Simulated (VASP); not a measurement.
OSZICAR of a VASP run on MnSb (NiAs type):

OSZICAR:
```
       N       E                     dE             d eps       ncg     rms          rms(c)
DAV:   1     0.319655997972E+03    0.31966E+03   -0.19129E+04  6280   0.146E+03
DAV:   2    -0.106428890186E+02   -0.33030E+03   -0.32001E+03  5753   0.402E+02
DAV:   3    -0.276832998710E+02   -0.17040E+02   -0.16470E+02  6812   0.993E+01
DAV:   4    -0.280645062390E+02   -0.38121E+00   -0.37954E+00  6204   0.143E+01
DAV:   5    -0.280721345831E+02   -0.76283E-02   -0.76212E-02  6588   0.238E+00    0.153E+01
DAV:   6    -0.293404943767E+02   -0.12684E+01   -0.33132E+01  6050   0.573E+01    0.186E+01
DAV:   7    -0.262534967903E+02    0.30870E+01   -0.13550E+01  5873   0.398E+01    0.587E+00
DAV:   8    -0.263091816768E+02   -0.55685E-01   -0.69968E-01  5806   0.453E+00    0.262E+00
DAV:   9    -0.262975638892E+02    0.11618E-01   -0.17941E-01  5963   0.368E+00    0.106E+00
DAV:  10    -0.263018731771E+02   -0.43093E-02   -0.13283E-02  6095   0.878E-01    0.684E-01
DAV:  11    -0.263024423422E+02   -0.56917E-03   -0.13955E-03  6118   0.282E-01    0.364E-01
DAV:  12    -0.263022359426E+02    0.20640E-03   -0.54127E-04  6443   0.193E-01    0.156E-01
DAV:  13    -0.263020978601E+02    0.13808E-03   -0.12249E-04  6382   0.862E-02    0.742E-02
DAV:  14    -0.263020957133E+02    0.21468E-05   -0.25453E-05  6077   0.314E-02    0.241E-02
DAV:  15    -0.263020748346E+02    0.20879E-04   -0.32797E-06  6143   0.169E-02    0.725E-03
DAV:  16    -0.263020727435E+02    0.20911E-05   -0.42934E-07  5227   0.538E-03    0.242E-03
DAV:  17    -0.263020755194E+02   -0.27759E-05   -0.57468E-08  2926   0.215E-03    0.122E-03
DAV:  18    -0.263020745240E+02    0.99544E-06   -0.30660E-08  2850   0.135E-03    0.669E-04
DAV:  19    -0.263020745065E+02    0.17508E-07   -0.53033E-09  2840   0.668E-04
   1 F= -.28064320E+02 E0= -.28064320E+02  d E =0.000000E+00  mag=     5.8682
```

### Question
Which electronic solver shows in the log?

### Answer
It is blocked Davidson (ALGO = Normal, or the opening steps of other solvers). The INCAR had ALGO = Normal.

### Question
How was spin treated?

### Answer
Collinear spin (ISPIN = 2): the summary line carries one mag value, 5.87 μB in the cell.

### Question
Can the final energy be trusted as converged?

### Answer
Self-consistency was reached. It stopped with EDIFF = 1E-7, NELM = 100 (PBE GGA with D3 dispersion (Becke-Johnson damping), plane waves, VASP's PBE PAW potentials (set 64)).

The compound is MnSb in the NiAs type structure. It was relaxed first, which changed the volume by -11 %.
